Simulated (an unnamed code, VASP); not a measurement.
# NiO2: VASP beside the unnamed code

Aim: how closely do two programs agree when they are given the same cell, functional and k mesh? The cell is taken from a series of runs on this material, whose earlier steps may have relaxed, scaled, displaced or heated it; both programs get it as it stands.

Calculated with the unnamed code; plane waves, with VASP 6.6.1 beside it; PBEsol.

## (1) Set-up

The cell holds 3 atoms: 1 Ni and 2 O. Its edges and angles: a = 2.784 Å, b = 2.784 Å, c = 28.308 Å, α = 90.0°, β = 90.0°, γ = 120.0°. It derives from NiO2. Vacuum lies along c.

## (2) VASP: zone-centre phonons, PBEsol

Second derivatives magnify differences that forces hide, and they need a tight electronic threshold.

Lines of VASP's logs that name or quote its potential files are left out.

Input file INCAR:

```
SYSTEM = NiO2
PREC = Accurate
ENCUT = 600
EDIFF = 1E-08
NELM = 120
ISMEAR = 0
SIGMA = 0.01
LREAL = .FALSE.
ALGO = Normal
GGA = PS
NBANDS = 17
LASPH = .TRUE.
LORBIT = 11
LWAVE = .FALSE.
LCHARG = .FALSE.
ISIF = 2
IBRION = 8
GGA_COMPAT = .FALSE.
EFERMI = MIDGAP
NELMDL = -8
KPAR = 2
```

Input file POSCAR:

```
NiO2
1.0
    2.7835064590      0.0000000000      0.0000000000
   -1.3917532295      2.4105873051      0.0000000000
    0.0000000000      0.0000000000     28.3080000000
Ni O
1 2
Direct
    0.0000000000      0.0000000000      0.3532570298
    0.3333333333      0.6666666667      0.3862285560
    0.6666666667      0.3333333333      0.3202855035
```

Input file KPOINTS:

```
Automatic mesh
0
Gamma
12 12 1
0 0 0
```

PAW data sets: Ni and O (PBE family, release 64).

Started as:

```
> mpirun -np 2 vasp_std
```

Numbers of over 12 decimals in the logs are rounded to 6 here.

The log of the run:

```text
[banner, memory and clock lines left out]
running    2 mpi-ranks, on    1 nodes
 distrk:  each k-point on    1 cores,    2 groups
 distr:  one band on    1 cores,    1 groups

 POSCAR found type information on POSCAR NiO
 POSCAR found :  2 types and       3 ions
|                                                                             |
|               ----> ADVICE to this user running VASP <----                  |
|                                                                             |
|     You enforced a specific xc type in the INCAR file but a different       |
|     [... a line on the potential file left out ...]
|     I HOPE YOU KNOW WHAT YOU ARE DOING!                                     |
|                                                                             |

 LDA part: xc-table for (Slater+PW92), standard interpolation
 POSCAR, INCAR and KPOINTS ok, starting setup
 FFT: planning ... GRIDC
 FFT: planning ... GRID_SOFT
 FFT: planning ... GRID
 WAVECAR not read
 entering main loop
       N       E                     dE             d eps       ncg     rms          rms(c)
DAV:   1     0.211212338877E+03    0.21121E+03   -0.91568E+03   654   0.112E+03
DAV:   2     0.820884277911E+01   -0.20300E+03   -0.18702E+03   908   0.258E+02
DAV:   3    -0.255554840567E+02   -0.33764E+02   -0.33162E+02   703   0.128E+02
DAV:   4    -0.264322889549E+02   -0.87680E+00   -0.87559E+00   875   0.263E+01
DAV:   5    -0.264490923727E+02   -0.16803E-01   -0.16802E-01   811   0.298E+00
DAV:   6    -0.264494509781E+02   -0.35861E-03   -0.35860E-03   928   0.426E-01
DAV:   7    -0.264494655053E+02   -0.14527E-04   -0.14527E-04   874   0.624E-02
DAV:   8    -0.264494655833E+02   -0.77984E-07   -0.77898E-07   919   0.495E-03    0.281E+01
DAV:   9    -0.320280489639E+02   -0.55786E+01   -0.71361E+01   816   0.182E+02    0.460E+01
DAV:  10    -0.211034064503E+02    0.10925E+02   -0.13497E+01   828   0.811E+01    0.178E+01
DAV:  11    -0.190028244951E+02    0.21006E+01   -0.12732E+01   941   0.902E+01    0.771E+00
DAV:  12    -0.191155258985E+02   -0.11270E+00   -0.31323E+00   968   0.493E+01    0.559E+00
DAV:  13    -0.187832869296E+02    0.33224E+00   -0.81459E-01   830   0.231E+01    0.147E+00
DAV:  14    -0.187695331030E+02    0.13754E-01   -0.96519E-02   992   0.378E+00    0.906E-01
[...]
DAV:  26    -0.187614730307E+02   -0.17746E-05   -0.34738E-08   710   0.163E-03    0.473E-04
DAV:  27    -0.187614733218E+02   -0.29106E-06   -0.63612E-09   719   0.144E-03    0.862E-04
DAV:  28    -0.187614738403E+02   -0.51856E-06   -0.16520E-08   653   0.142E-03    0.227E-04
DAV:  29    -0.187614739405E+02   -0.10018E-06   -0.14907E-09   638   0.397E-04    0.117E-04
DAV:  30    -0.187614740418E+02   -0.10125E-06   -0.26250E-09   596   0.681E-04    0.171E-04
DAV:  31    -0.187614740828E+02   -0.41016E-07   -0.87230E-10   557   0.522E-04    0.630E-05
DAV:  32    -0.187614740999E+02   -0.17081E-07   -0.19470E-10   603   0.126E-04    0.424E-05
DAV:  33    -0.187614741078E+02   -0.79704E-08   -0.12581E-11   584   0.105E-04
   1 F= -.18761474E+02 E0= -.18761474E+02  d E =0.000000E+00
 Linear response reoptimize wavefunctions to high precision
DAV:   1    -0.187614741127E+02   -0.49195E-08    0.28409E-11   592   0.433E-05
DAV:   2    -0.187614741127E+02    0.49113E-10    0.53540E-11   674   0.150E-05
 Linear response DOF=           4
 Linear response progress:
  Degree of freedom:   1/  4
       N       E                     dE             d eps       ncg     rms          rms(c)
RMM:   1    -0.185985260051E+00   -0.18599E+00   -0.69028E-02  2809   0.450E+00
RMM:   2    -0.171062053065E+00    0.14923E-01   -0.11273E-02  2141   0.152E+00    0.387E-01
RMM:   3    -0.170606274528E+00    0.45578E-03   -0.17405E-03  2194   0.372E-01    0.232E-01
RMM:   4    -0.170746381700E+00   -0.14011E-03   -0.97469E-04  2393   0.264E-01    0.253E-02
RMM:   5    -0.170762415366E+00   -0.16034E-04   -0.42845E-05  2403   0.569E-02    0.142E-02
RMM:   6    -0.170771952686E+00   -0.95373E-05   -0.43144E-06  2330   0.195E-02    0.565E-03
RMM:   7    -0.170772137706E+00   -0.18502E-06   -0.50277E-07  2236   0.101E-02    0.118E-03
RMM:   8    -0.170771893013E+00    0.24469E-06   -0.30771E-07  2655   0.272E-03    0.440E-04
RMM:   9    -0.170770142048E+00    0.17510E-05   -0.25723E-08  2665   0.729E-04    0.123E-04
RMM:  10    -0.170769384111E+00    0.75794E-06   -0.33451E-08  2660   0.277E-04    0.593E-05
RMM:  11    -0.170769381977E+00    0.21338E-08    0.75943E-10  2676   0.123E-04    0.928E-06
 first order change of Fermi-energy  -0.14050E-03
 force on displaced ion       1 direction 1 : -25.994   0.000   0.000
 Linear response progress:
  Degree of freedom:   2/  4
       N       E                     dE             d eps       ncg     rms          rms(c)
RMM:   1    -0.217733182066E+00   -0.21773E+00   -0.41611E-02  1314   0.423E+00
RMM:   2    -0.200774670742E+00    0.16959E-01   -0.56676E-03  1036   0.155E+00    0.387E-01
RMM:   3    -0.200362009846E+00    0.41266E-03   -0.21597E-03  1013   0.462E-01    0.234E-01
RMM:   4    -0.201012214507E+00   -0.65020E-03   -0.20622E-03  1176   0.304E-01    0.281E-01
RMM:   5    -0.200151148786E+00    0.86107E-03   -0.15203E-03  1191   0.290E-01    0.444E-02
RMM:   6    -0.200201686268E+00   -0.50537E-04   -0.54893E-05  1167   0.583E-02    0.185E-02
RMM:   7    -0.200240361591E+00   -0.38675E-04   -0.95678E-06  1196   0.259E-02    0.183E-03
RMM:   8    -0.200235311175E+00    0.50504E-05   -0.47431E-07  1136   0.453E-03    0.170E-03
RMM:   9    -0.200233473561E+00    0.18376E-05    0.16860E-07  1041   0.273E-03    0.132E-03
RMM:  10    -0.200228353420E+00    0.51201E-05   -0.68292E-07  1196   0.406E-03    0.689E-04
RMM:  11    -0.200231302814E+00   -0.29494E-05   -0.15410E-07  1196   0.895E-04    0.387E-04
RMM:  12    -0.200234309042E+00   -0.30062E-05   -0.22951E-07  1178   0.142E-03    0.135E-04
RMM:  13    -0.200234230855E+00    0.78187E-07    0.10353E-08  1200   0.620E-04    0.773E-05
RMM:  14    -0.200234439727E+00   -0.20887E-06   -0.47031E-08  1201   0.421E-04    0.567E-05
RMM:  15    -0.200234399740E+00    0.39988E-07    0.12151E-07  1201   0.251E-04    0.230E-05
RMM:  16    -0.200234270825E+00    0.12891E-06   -0.17987E-08  1206   0.209E-04    0.134E-05
RMM:  17    -0.200234273818E+00   -0.29928E-08   -0.70266E-08  1201   0.122E-04    0.843E-06
 first order change of Fermi-energy   0.76225E-03
 force on displaced ion       1 direction 3 :   0.000  -0.000 -32.984
 Linear response progress:
  Degree of freedom:   3/  4
       N       E                     dE             d eps       ncg     rms          rms(c)
RMM:   1    -0.351354690133E+00   -0.35135E+00    0.40307E-01  5601   0.487E+00
RMM:   2    -0.345279831501E+00    0.60749E-02   -0.98188E-03  3430   0.132E+00    0.215E-01
RMM:   3    -0.346787187311E+00   -0.15074E-02   -0.30611E-03  3914   0.318E-01    0.121E-01
RMM:   4    -0.347978737901E+00   -0.11916E-02   -0.26655E-04  3566   0.113E-01    0.200E-02
RMM:   5    -0.348003655870E+00   -0.24918E-04   -0.25846E-05  4208   0.334E-02    0.702E-03
RMM:   6    -0.347938656567E+00    0.64999E-04   -0.27824E-06  4441   0.126E-02    0.421E-03
RMM:   7    -0.347936909455E+00    0.17471E-05   -0.62827E-07  4281   0.693E-03    0.205E-03
RMM:   8    -0.347945751250E+00   -0.88418E-05   -0.10919E-07  4502   0.287E-03    0.874E-04
RMM:   9    -0.347945494639E+00    0.25661E-06   -0.76816E-08  4553   0.158E-03    0.742E-04
RMM:  10    -0.347944629160E+00    0.86548E-06   -0.40577E-08  4604   0.815E-04    0.657E-05
RMM:  11    -0.347944816059E+00   -0.18690E-06   -0.22564E-08  4667   0.237E-04    0.272E-05
RMM:  12    -0.347944837381E+00   -0.21322E-07    0.27672E-08  4697   0.125E-04    0.119E-05
RMM:  13    -0.347944826577E+00    0.10804E-07   -0.13336E-08  4713   0.903E-05    0.471E-06
RMM:  14    -0.347944817360E+00    0.92167E-08   -0.56212E-09  4742   0.786E-05    0.119E-06
 first order change of Fermi-energy   0.24653E-03
 force on displaced ion       2 direction 1 : -13.846  -0.000   0.000
 Linear response progress:
  Degree of freedom:   4/  4
       N       E                     dE             d eps       ncg     rms          rms(c)
RMM:   1    -0.419849627475E+00   -0.41985E+00    0.34342E-01  1367   0.498E+00
RMM:   2    -0.408603252444E+00    0.11246E-01   -0.11683E-02   984   0.115E+00    0.393E-01
RMM:   3    -0.410567890486E+00   -0.19646E-02   -0.69866E-03  1150   0.594E-01    0.376E-01
RMM:   4    -0.409174909746E+00    0.13930E-02   -0.27046E-03  1070   0.519E-01    0.211E-01
RMM:   5    -0.409635761024E+00   -0.46085E-03   -0.45901E-04  1017   0.243E-01    0.760E-02
RMM:   6    -0.409582458515E+00    0.53303E-04   -0.16618E-04  1073   0.132E-01    0.428E-02
RMM:   7    -0.409581674873E+00    0.78364E-06   -0.28348E-05  1010   0.596E-02    0.710E-03
RMM:   8    -0.409507656738E+00    0.74018E-04   -0.71577E-06  1189   0.160E-02    0.250E-03
RMM:   9    -0.409481467727E+00    0.26189E-04   -0.36477E-07  1191   0.475E-03    0.108E-03
RMM:  10    -0.409469224824E+00    0.12243E-04   -0.11431E-07  1161   0.200E-03    0.582E-04
RMM:  11    -0.409461076883E+00    0.81479E-05   -0.65617E-08  1172   0.125E-03    0.250E-04
RMM:  12    -0.409453411605E+00    0.76653E-05   -0.23502E-07  1129   0.169E-03    0.265E-04
RMM:  13    -0.409449002490E+00    0.44091E-05   -0.14502E-08  1149   0.560E-04    0.826E-05
RMM:  14    -0.409446577945E+00    0.24245E-05   -0.18120E-08  1197   0.404E-04    0.423E-05
RMM:  15    -0.409445923240E+00    0.65470E-06   -0.10350E-08  1198   0.265E-04    0.316E-05
RMM:  16    -0.409445411516E+00    0.51172E-06   -0.39600E-09  1203   0.239E-04    0.183E-05
RMM:  17    -0.409444985188E+00    0.42633E-06   -0.32935E-08  1204   0.182E-04    0.775E-06
RMM:  18    -0.409444872747E+00    0.11244E-06   -0.56340E-08  1214   0.133E-04    0.572E-06
RMM:  19    -0.409444811502E+00    0.61245E-07   -0.25784E-08  1220   0.131E-04    0.217E-06
RMM:  20    -0.409444780071E+00    0.31431E-07   -0.33515E-08  1216   0.100E-04    0.123E-06
RMM:  21    -0.409444761944E+00    0.18126E-07   -0.30144E-08  1200   0.983E-05    0.837E-07
RMM:  22    -0.409444758390E+00    0.35542E-08   -0.25423E-08  1201   0.921E-05    0.279E-07
 first order change of Fermi-energy  -0.17328E+01
 force on displaced ion       2 direction 3 :   0.000  -0.000 -17.830
 Linear response finished
```

Hardware: 2 MPI ranks of Intel Xeon Platinum 8481C at 2.70GHz (Sapphire Rapids), shared host.

OUTCAR, selected parts (step 2):

```text
ion  position               nearest neighbor table
   1  0.000  0.000  0.353-   2 1.86   2 1.86   2 1.86   3 1.86   3 1.86   3 1.86
   2  0.333  0.667  0.386-   1 1.86   1 1.86   1 1.86
   3  0.667  0.333  0.320-   1 1.86   1 1.86   1 1.86

  LATTYP: Found a hexagonal cell.
 ALAT       =     2.7835064590
 C/A-ratio  =    10.1699063455

 Subroutine GETGRP returns: Found 12 space group operations
 (whereof  6 operations were pure point group operations)

The static configuration has the point symmetry C_3v.
 The point group associated with its full space group is D_3d.

 Found     19 irreducible k-points:

   k-points           NKPTS =     19   k-points in BZ     NKDIM =     19   number of bands    NBANDS=     17

   dimension x,y,z NGX =    24 NGY =   24 NGZ =  240
   dimension x,y,z NGXF=    48 NGYF=   48 NGZF=  480

   ENCUT  =  600.0 eV  44.10 Ry    6.64 a.u.   5.56  5.56 56.54*2*pi/ulx,y,z

   NELECT =      22.0000    total number of electrons

 k-points in reciprocal lattice and weights: Automatic mesh
   0.00000000  0.00000000  0.00000000       0.007
   0.08333333  0.00000000  0.00000000       0.042
   0.16666667  0.00000000  0.00000000       0.042
   0.25000000  0.00000000  0.00000000       0.042
   0.33333333  0.00000000  0.00000000       0.042
   0.41666667 -0.00000000  0.00000000       0.042
   0.50000000  0.00000000  0.00000000       0.021
   0.08333333  0.08333333  0.00000000       0.042
   0.16666667  0.08333333  0.00000000       0.083
[...]
0.33333333  0.25000000  0.00000000       0.083
   0.33333333  0.33333333  0.00000000       0.014

 average (electrostatic) potential at core
       1 -98.2468       2 -81.2717       3 -81.2717

  Total        0.1148273      0.1148273      0.0301075      0.0000000      0.0000000      0.0000000
  in kB        0.9685712      0.9685712      0.2539578      0.0000000      0.0000000      0.0000000
  external PRESSURE =       0.7303668 kB  Pullay stress =       0.0000000 kB

  energy-cutoff  :      600.00
  volume of cell :      189.94
      direct lattice vectors                 reciprocal lattice vectors
     2.783506459  0.000000000  0.000000000     0.359259091  0.207418333  0.000000000
    -1.391753229  2.410587305  0.000000000     0.000000000  0.414836666  0.000000000
     0.000000000  0.000000000 28.308000000     0.000000000  0.000000000  0.035325703

 POSITION                                       TOTAL-FORCE (eV/Angst)
 -----------------------------------------------------------------------------------
      0.00000      0.00000     10.00000        -0.000000      0.000000     -0.000000
     -0.00000      1.60706     10.93336        -0.000000     -0.000000      0.059444
      1.39175      0.80353      9.06664         0.000000      0.000000     -0.059444
 -----------------------------------------------------------------------------------
    total drift:                                0.000000     -0.000000      0.000055

 Eigenvectors and eigenvalues of the dynamical matrix
 ----------------------------------------------------

   1 f  =   19.717302 THz   123.887462 2PiTHz  657.698401 cm-1    81.544172 meV
             X         Y         Z           dx          dy          dz
      0.000000  0.000000 10.000000     0.000000   -0.000000   -0.594393
     -0.000000  1.607058 10.933358     0.000000    0.000000    0.568638
      1.391753  0.803529  9.066642    -0.000000   -0.000000    0.568638

   2 f  =   17.514731 THz   110.048301 2PiTHz  584.228543 cm-1    72.435075 meV
             X         Y         Z           dx          dy          dz
      0.000000  0.000000 10.000000    -0.000026    0.594021   -0.000000
     -0.000000  1.607058 10.933358     0.000025   -0.568832   -0.000000
      1.391753  0.803529  9.066642     0.000025   -0.568832    0.000000

   3 f  =   17.514731 THz   110.048301 2PiTHz  584.228543 cm-1    72.435075 meV
             X         Y         Z           dx          dy          dz
      0.000000  0.000000 10.000000    -0.594021   -0.000026   -0.000000
     -0.000000  1.607058 10.933358     0.568832    0.000025    0.000000
      1.391753  0.803529  9.066642     0.568832    0.000025   -0.000000

   4 f  =   17.125680 THz   107.603818 2PiTHz  571.251179 cm-1    70.826088 meV
             X         Y         Z           dx          dy          dz
      0.000000  0.000000 10.000000     0.000000   -0.000000    0.000000
     -0.000000  1.607058 10.933358     0.000000    0.000000    0.707107
      1.391753  0.803529  9.066642    -0.000000   -0.000000   -0.707107

   5 f  =   14.982646 THz    94.138744 2PiTHz  499.767290 cm-1    61.963219 meV
             X         Y         Z           dx          dy          dz
      0.000000  0.000000 10.000000     0.000000    0.000000    0.000000
     -0.000000  1.607058 10.933358    -0.000001   -0.707107    0.000000
      1.391753  0.803529  9.066642     0.000001    0.707107   -0.000000

   6 f  =   14.982646 THz    94.138744 2PiTHz  499.767290 cm-1    61.963219 meV
             X         Y         Z           dx          dy          dz
      0.000000  0.000000 10.000000    -0.000000    0.000000    0.000000
     -0.000000  1.607058 10.933358     0.707107   -0.000001   -0.000000
      1.391753  0.803529  9.066642    -0.707107    0.000001    0.000000

   7 f/i=    0.000202 THz     0.001267 2PiTHz    0.006728 cm-1     0.000834 meV
             X         Y         Z           dx          dy          dz
      0.000000  0.000000 10.000000    -0.799957   -0.084899    0.000000
     -0.000000  1.607058 10.933358    -0.417691   -0.044329    0.000000
      1.391753  0.803529  9.066642    -0.417691   -0.044329    0.000000

   8 f/i=    0.000202 THz     0.001267 2PiTHz    0.006728 cm-1     0.000834 meV
             X         Y         Z           dx          dy          dz
      0.000000  0.000000 10.000000     0.084899   -0.799957    0.000000
     -0.000000  1.607058 10.933358     0.044329   -0.417691    0.000000
      1.391753  0.803529  9.066642     0.044329   -0.417691    0.000000

   9 f/i=    0.009331 THz     0.058630 2PiTHz    0.311256 cm-1     0.038591 meV
             X         Y         Z           dx          dy          dz
      0.000000  0.000000 10.000000     0.000000    0.000000    0.804175
     -0.000000  1.607058 10.933358     0.000000    0.000000    0.420299
      1.391753  0.803529  9.066642     0.000000    0.000000    0.420299

 ELASTIC MODULI CONTR FROM IONIC RELAXATION (kBar)
 Direction    XX          YY          ZZ          XY          YZ          ZX
 --------------------------------------------------------------------------------
 XX        -174.2852   -108.8201   -197.9582     -0.0000     78.9301      0.0000
 YY        -108.8201   -174.2852   -197.9582      0.0000    -78.9301     -0.0000
 ZZ        -197.9582   -197.9582   -276.8402      0.0000     -0.0000     -0.0000
 XY          -0.0000      0.0000      0.0000    -32.7325      0.0000     88.6755
 YZ          78.9301    -78.9301     -0.0000      0.0000   -190.3292     -0.0000
 ZX           0.0000     -0.0000     -0.0000     88.6755     -0.0000   -240.2303
 --------------------------------------------------------------------------------
```

(Part 1 of 2 ends here.)

[Lines on the potential files, build, host, timing and source positions are cut from VASP's logs without a mark.]

[Logs are printed without paths, hosts, clocks, repeated set-up lines and the standing remarks that a program may print on its own settings, such as how far it seeks lower states.]

[Hosts, paths, dates, database ids (printed as entryN), source tags and the programs' standing remarks are cut or masked in the printed files.]

[VASP runs that did not converge can be left out without a line of their own.]
